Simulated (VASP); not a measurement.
Level of theory: modified Becke-Johnson potential (mBJ), VASP's PBE PAW potentials (set 64) (plane waves; VASP).

Input for VASP

INCAR:
```
ALGO = Normal
EDIFF = 1E-6
ENCUT = 400
ISIF = 0
ISMEAR = 0
LASPH = .True.
LCHARG = .False.
LMAXMIX = 4
LMIXTAU = .True.
LREAL = .False.
LWAVE = .False.
METAGGA = MBJ
NELM = 200
PREC = Accurate
SIGMA = 0.05
SYSTEM = CsPbBr3
```

### KPOINTS_OPT
```
k-points along high-symmetry lines
16
Line-mode
Reciprocal
  0.000000   0.000000   0.000000 ! GAMMA
  0.000000   0.500000   0.000000 ! X

  0.000000   0.500000   0.000000 ! X
  0.500000   0.500000   0.000000 ! M

  0.500000   0.500000   0.000000 ! M
  0.000000   0.000000   0.000000 ! GAMMA

  0.000000   0.000000   0.000000 ! GAMMA
  0.500000   0.500000   0.500000 ! R

  0.500000   0.500000   0.500000 ! R
  0.000000   0.500000   0.000000 ! X

  0.500000   0.500000   0.500000 ! R
  0.500000   0.500000   0.000000 ! M
```

KPOINTS:
```
Automatic
0
G
4 4 4
```

POSCAR:
```
CsPbBr3
1
    5.6281040896     0.0000000000     0.0000000000
    0.0000000000     5.6281040896     0.0000000000
    0.0000000000     0.0000000000     5.6281040896
Cs Pb Br
1 1 3
Direct
  0.0000000000   0.0000000000   0.0000000000
  0.5000000000   0.5000000000   0.5000000000
  0.5000000000   0.0000000000   0.5000000000
  0.0000000000   0.5000000000   0.5000000000
  0.5000000000   0.5000000000   0.0000000000
```

POTCAR, in this order: Cs_sv Pb_d Br (PBE.64 set). Program: vasp_std. Read from the step before: WAVECAR.

The run wrote:

**OUTCAR**
```
 ion  position               nearest neighbor table
   1  0.000  0.000  0.000-
   2  0.500  0.500  0.500-   3 2.81   4 2.81   5 2.81   5 2.81   3 2.81   4 2.81
   3  0.500  0.000  0.500-   2 2.81   2 2.81
   4  0.000  0.500  0.500-   2 2.81   2 2.81
   5  0.500  0.500  0.000-   2 2.81   2 2.81
  LATTYP: Found a simple cubic cell.
 ALAT       =     5.6281040896
 Subroutine PRICEL returns:
 Original cell was already a primitive cell.
 Subroutine GETGRP returns: Found 48 space group operations
The static configuration has the point symmetry O_h .
The dynamic configuration has the point symmetry O_h .
 Subroutine INISYM returns: Found 48 space group operations
 Subroutine IBZKPT returns following result:
 Found     10 irreducible k-points:

 Following reciprocal coordinates:
            Coordinates               Weight
  0.000000  0.000000  0.000000      1.000000
  0.250000  0.000000  0.000000      6.000000
  0.500000  0.000000  0.000000      3.000000
  0.250000  0.250000  0.000000     12.000000
  0.500000  0.250000  0.000000     12.000000
  0.500000  0.500000  0.000000      3.000000
  0.250000  0.250000  0.250000      8.000000
  0.500000  0.250000  0.250000     12.000000
  0.500000  0.500000  0.250000      6.000000
  0.500000  0.500000  0.500000      1.000000
   k-points           NKPTS =     10   k-points in BZ     NKDIM =     10   number of bands    NBANDS=     26
   number of dos      NEDOS =    301   number of ions     NIONS =      5
   total plane-waves  NPLWV =  64000
   dimension x,y,z NGX =    40 NGY =   40 NGZ =   40
   dimension x,y,z NGXF=    80 NGYF=   80 NGZF=   80
   ions per type =               1   1   3
   PREC   = accura    normal or accurate (medium, high low for compatibility)
   ISTART =      1    job   : 0-new  1-cont  2-samecut
   ICHARG =      0    charge: 1-file 2-atom 10-const
   ISPIN  =      1    spin polarized calculation?
   LNONCOLLINEAR =      F non collinear calculations
   LSORBIT =      F    spin-orbit coupling
   INIWAV =      1    electr: 0-lowe 1-rand  2-diag
   ENCUT  =  400.0 eV  29.40 Ry    5.42 a.u.   9.18  9.18  9.18*2*pi/ulx,y,z
   NELM   =    200;   NELMIN=  2; NELMDL=  0     # of ELM steps
   EDIFF  = 0.1E-05   stopping-criterion for ELM
   LREAL  =      F    real-space projection
   NLSPLINE    = F    spline interpolate recip. space projectors
   LMAXMIX     =    4 max onsite mixed and CHGCAR
   VOSKOWN=      0    Vosko Wilk Nusair interpolation
   EDIFFG = 0.1E-04   stopping-criterion for IOM
   NSW    =      0    number of steps for IOM
   NBLOCK =      1;   KBLOCK =      1    inner block; outer block
   IBRION =     -1    ionic relax: 0-MD 1-quasi-New 2-CG
   NFREE  =      0    steps in history (QN), initial steepest desc. (CG)
   ISIF   =      0    stress and relaxation
   ISYM   =      2    0-nonsym 1-usesym 2-fastsym
   TEIN   =    0.0    initial temperature
   TEBEG  =    0.0;   TEEND  =   0.0 temperature during run
   SMASS  =  -3.00    Nose mass-parameter (am)
   PSTRESS=    0.0 pullay stress
   NELECT =      44.0000    total number of electrons
   EFERMI =   0.00;   METHOD = LEGACY
   ISMEAR =     0;   SIGMA  =   0.05  broadening in eV -4-tet -1-fermi 0-gaus
   IALGO  =     38    algorithm
   LDIAG  =      T    sub-space diagonalisation (order eigenvalues)
   IMIX   =      4    mixing-type and parameters
     AMIX     =   0.40;   BMIX     =  1.00
     AMIX_MAG =   1.60;   BMIX_MAG =  1.00
     AMIN     =   0.10
   METAGGA = MBJ    functional components
   VOSKOWN =     0    Vosko Wilk Nusair interpolation
   LHFCALC =     F    Hartree Fock is set to
   LHFONE  =     F    Hartree Fock one center treatment
   AEXX    =    0.0000 exact exchange contribution
   IVDW    =     0    specifies the selected vdW correction
...
```

### OSZICAR
```
       N       E                     dE             d eps       ncg     rms          rms(c)
DAV:   1     0.191973278537E+04    0.19197E+04   -0.10227E+01   520   0.305E+01    0.505E+00
DAV:   2     0.191890837689E+04   -0.82441E+00   -0.66181E+00   534   0.210E+01    0.199E+01
DAV:   3     0.191846120405E+04   -0.44717E+00   -0.13392E-01   726   0.221E+00    0.208E+01
DAV:   4     0.191940483206E+04    0.94363E+00   -0.61187E-01   538   0.574E+00    0.187E+01
DAV:   5     0.192068842120E+04    0.12836E+01   -0.60393E-01   528   0.661E+00    0.173E+01
DAV:   6     0.192048702851E+04   -0.20139E+00   -0.14496E-01   520   0.274E+00    0.177E+01
DAV:   7     0.192186778764E+04    0.13808E+01   -0.91958E+00   520   0.222E+01    0.319E+01
DAV:   8     0.192207008104E+04    0.20229E+00   -0.80783E-01   520   0.713E+00    0.297E+01
DAV:   9     0.192222346333E+04    0.15338E+00   -0.70972E-02   596   0.225E+00    0.298E+01
DAV:  10     0.192231048526E+04    0.87022E-01   -0.10648E+00   524   0.791E+00    0.365E+01
DAV:  11     0.192437039328E+04    0.20599E+01   -0.51696E-01   536   0.637E+00    0.387E+01
DAV:  12     0.192043804451E+04   -0.39323E+01   -0.61580E+01   546   0.726E+01    0.119E+02
DAV:  13     0.191545643319E+04   -0.49816E+01   -0.51067E+00   614   0.186E+01    0.143E+02
DAV:  14     0.190920010558E+04   -0.62563E+01   -0.29991E+00   778   0.136E+01    0.154E+02
DAV:  15     0.191059049532E+04    0.13904E+01   -0.56549E-01   564   0.610E+00    0.148E+02
DAV:  16     0.190867779114E+04   -0.19127E+01   -0.14709E+00   576   0.104E+01    0.155E+02
DAV:  17     0.190969522139E+04    0.10174E+01   -0.19070E-01   576   0.352E+00    0.150E+02
DAV:  18     0.191205044437E+04    0.23552E+01   -0.89794E+00   580   0.260E+01    0.137E+02
DAV:  19     0.192336172170E+04    0.11311E+02   -0.55634E+01   536   0.662E+01    0.367E+01
DAV:  20     0.192603734755E+04    0.26756E+01   -0.32649E+01   554   0.489E+01    0.764E+01
DAV:  21     0.192976346184E+04    0.37261E+01   -0.44579E+01   544   0.604E+01    0.393E+01
DAV:  22     0.192263648082E+04   -0.71270E+01   -0.66724E+00   586   0.243E+01    0.365E+01
DAV:  23     0.190704274266E+04   -0.15594E+02   -0.99887E+01   524   0.866E+01    0.201E+02
DAV:  24     0.191205406135E+04    0.50113E+01   -0.29931E+01   640   0.534E+01    0.137E+02
DAV:  25     0.191295475412E+04    0.90069E+00   -0.23607E+00   550   0.153E+01    0.164E+02
DAV:  26     0.190982980687E+04   -0.31249E+01   -0.68635E-01   724   0.760E+00    0.168E+02
DAV:  27     0.191315710493E+04    0.33273E+01   -0.46456E+00   604   0.177E+01    0.153E+02
DAV:  28     0.191278290518E+04   -0.37420E+00   -0.31622E+00   648   0.192E+01    0.174E+02
DAV:  29     0.191368215431E+04    0.89925E+00   -0.72978E-01   672   0.883E+00    0.155E+02
DAV:  30    -0.233163215005E+05   -0.25230E+05   -0.21279E+05   904   0.133E+04    0.120E+04
DAV:  31     0.717368378822E+03    0.24034E+05   -0.33717E+04   602   0.177E+03    0.848E+03
DAV:  32    -0.103469084547E+05   -0.11064E+05   -0.92494E+04   922   0.334E+03    0.996E+02
DAV:  33     0.507843813245E+04    0.15425E+05   -0.51058E+05   520   0.115E+05    0.394E+03
DAV:  34     0.552336858250E+03   -0.45261E+04   -0.24913E+04   846   0.198E+03    0.210E+03
DAV:  35     0.295324093487E+04    0.24009E+04   -0.58675E+04   668   0.409E+03    0.980E+02
DAV:  36     0.151720321917E+04   -0.14360E+04   -0.14058E+04   838   0.923E+02    0.456E+03
DAV:  37     0.214531085924E+04    0.62811E+03   -0.26884E+04   592   0.271E+03    0.283E+03
DAV:  38     0.301803140740E+04    0.87272E+03   -0.40093E+04   674   0.257E+04    0.409E+03
DAV:  39    -0.253256322491E+05   -0.28344E+05   -0.20847E+05   864   0.659E+03    0.480E+03
DAV:  40    -0.147106416115E+05    0.10615E+05   -0.13438E+05  1000   0.455E+03    0.409E+03
DAV:  41     0.338141016572E+04    0.18092E+05   -0.22213E+04   744   0.203E+03    0.267E+03
DAV:  42     0.394193111713E+02   -0.33420E+04   -0.21667E+04   980   0.111E+03    0.376E+03
DAV:  43     0.426864816696E+04    0.42292E+04   -0.37132E+04   520   0.311E+04    0.408E+03
DAV:  44    -0.457180798969E+04   -0.88405E+04   -0.10780E+05   850   0.948E+03    0.323E+03
DAV:  45     0.294327429621E+04    0.75151E+04   -0.37836E+04   700   0.413E+03    0.216E+03
DAV:  46     0.242734069491E+04   -0.51593E+03   -0.18798E+04   894   0.149E+03    0.189E+03
DAV:  47     0.477549028291E+02   -0.23796E+04   -0.28077E+04  1040   0.592E+02    0.387E+03
DAV:  48    -0.474737628869E+06   -0.47479E+06   -0.46701E+06   876   0.648E+04    0.439E+03
DAV:  49     0.249951955684E+04    0.47724E+06   -0.35386E+04   850   0.187E+03    0.256E+03
DAV:  50     0.178890056664E+04   -0.71062E+03   -0.15656E+04  1012   0.752E+02    0.330E+03
DAV:  51     0.230966235381E+04    0.52076E+03   -0.40110E+03   990   0.446E+02    0.335E+03
```

OUTCAR:
```


     CMBJ =    1.0000

     CMBJA=   -0.0120

     CMBJB=    1.0230

     CMBJE=    0.5000

    CMBJ =       NaN
```
(Selected blocks of OUTCAR.)

### stdout
```
...
DAV:  28     0.191278290518E+04   -0.37420E+00   -0.31622E+00   648   0.192E+01    0.174E+02
DAV:  29     0.191368215431E+04    0.89925E+00   -0.72978E-01   672   0.883E+00    0.155E+02
DAV:  30    -0.233163215005E+05   -0.25230E+05   -0.21279E+05   904   0.133E+04    0.120E+04
DAV:  31     0.717368378822E+03    0.24034E+05   -0.33717E+04   602   0.177E+03    0.848E+03
DAV:  32    -0.103469084547E+05   -0.11064E+05   -0.92494E+04   922   0.334E+03    0.996E+02
DAV:  33     0.507843813245E+04    0.15425E+05   -0.51058E+05   520   0.115E+05    0.394E+03
DAV:  34     0.552336858250E+03   -0.45261E+04   -0.24913E+04   846   0.198E+03    0.210E+03
DAV:  35     0.295324093487E+04    0.24009E+04   -0.58675E+04   668   0.409E+03    0.980E+02
DAV:  36     0.151720321917E+04   -0.14360E+04   -0.14058E+04   838   0.923E+02    0.456E+03
DAV:  37     0.214531085924E+04    0.62811E+03   -0.26884E+04   592   0.271E+03    0.283E+03
DAV:  38     0.301803140740E+04    0.87272E+03   -0.40093E+04   674   0.257E+04    0.409E+03
DAV:  39    -0.253256322491E+05   -0.28344E+05   -0.20847E+05   864   0.659E+03    0.480E+03
DAV:  40    -0.147106416115E+05    0.10615E+05   -0.13438E+05  1000   0.455E+03    0.409E+03
DAV:  41     0.338141016572E+04    0.18092E+05   -0.22213E+04   744   0.203E+03    0.267E+03
DAV:  42     0.394193111713E+02   -0.33420E+04   -0.21667E+04   980   0.111E+03    0.376E+03
DAV:  43     0.426864816696E+04    0.42292E+04   -0.37132E+04   520   0.311E+04    0.408E+03
DAV:  44    -0.457180798969E+04   -0.88405E+04   -0.10780E+05   850   0.948E+03    0.323E+03
DAV:  45     0.294327429621E+04    0.75151E+04   -0.37836E+04   700   0.413E+03    0.216E+03
DAV:  46     0.242734069491E+04   -0.51593E+03   -0.18798E+04   894   0.149E+03    0.189E+03
DAV:  47     0.477549028291E+02   -0.23796E+04   -0.28077E+04  1040   0.592E+02    0.387E+03
DAV:  48    -0.474737628869E+06   -0.47479E+06   -0.46701E+06   876   0.648E+04    0.439E+03
DAV:  49     0.249951955684E+04    0.47724E+06   -0.35386E+04   850   0.187E+03    0.256E+03
DAV:  50     0.178890056664E+04   -0.71062E+03   -0.15656E+04  1012   0.752E+02    0.330E+03
DAV:  51     0.230966235381E+04    0.52076E+03   -0.40110E+03   990   0.446E+02    0.335E+03

 -----------------------------------------------------------------------------
|                                                                             |
|     EEEEEEE  RRRRRR   RRRRRR   OOOOOOO  RRRRRR      ###     ###     ###     |
|     E        R     R  R     R  O     O  R     R     ###     ###     ###     |
|     E        R     R  R     R  O     O  R     R     ###     ###     ###     |
|     EEEEE    RRRRRR   RRRRRR   O     O  RRRRRR       #       #       #      |
|     E        R   R    R   R    O     O  R   R                               |
|     E        R    R   R    R   O     O  R    R      ###     ###     ###     |
|     EEEEEEE  R     R  R     R  OOOOOOO  R     R     ###     ###     ###     |
|                                                                             |
|     EDDAV: Call to ZHEGV failed. Returncode = 7 1 8                         |
|                                                                             |
|       ---->  I REFUSE TO CONTINUE WITH THIS SICK JOB ... BYE!!! <----       |
|                                                                             |
 -----------------------------------------------------------------------------
```

VASP stops with an error: EDDAV: Call to ZHEGV failed. Returncode = 7 1 8 ----> I REFUSE TO CONTINUE WITH THIS SICK JOB ... BYE!!! <----

The self-consistency cycle diverged and the mBJ parameter CMBJ became NaN, so this run gives no usable levels. mBJ is a potential without an energy functional, so the energies printed along the way are no result either.

The compound is CsPbBr3 in the cubic perovskite structure, the ideal cubic form; the compound distorts at low or room temperature. This cell is one point of a volume scan, at 0.88 of the reference volume.
